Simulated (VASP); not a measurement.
Data:

```
TmTe
1.0
    0.00000     2.99633     2.99633
    2.99633     0.00000     2.99633
    2.99633     2.99633     0.00000
Tm Te
1 1
Direct
  0.50000   0.50000   0.50000
  0.00000   0.00000   0.00000
```

Calculation: PBEsol GGA, VASP's PBE PAW potentials (set 64) (plane waves; VASP). Settings: 480 eV cut-off, 10×10×10 Γ-centred mesh, first-order Methfessel-Paxton smearing of 0.10 eV, potentials Tm_3 Te.

The 4f electrons are frozen in the core of the lanthanide potential, so 4f levels, which can set the real gap, and their magnetism are missing. The Tm_3 potential also fixes thulium as trivalent, whereas real TmTe at ambient pressure is a semiconductor with divalent thulium; the cell and stiffness here are those of a hypothetical trivalent state.

Stress in GPa, positive for a compressed cell; the cube axes lie along x, y and z, and the ions stay on their sites.

| strain | σxx | σyy | σzz |
|---|---|---|---|
| none | -0.01 | -0.01 | -0.01 |
| εzz = +1.5 % | -0.21 | -0.21 | -2.65 |
| εxx = -1.0 % | 2.07 | 0.12 | 0.12 |
| εxx = +0.5 %, εyy = +0.5 % | -1.02 | -1.02 | -0.15 |

Problem. Fit C11 and C12 to these rows, and predict σxx for εxx = -2.0 %.

Solution. Least squares on Δσ_i = −C11 ε_i − C12 (ε_j + ε_k) over all components shown gives C11 = 186 GPa and C12 = 13 GPa, and so σxx = 3.71 GPa. The run gave 4.42 GPa; the difference holds the non-linear terms and numerical noise.

Left out are shears, moved atoms, failed runs and, from the fit, strains over 2.5 %.

The structure comes from a computed database's TmTe entry (Fm-3m); how it stands against other phases isn't given here. The electron count is odd and the run is not spin-polarised, which forces a metal.
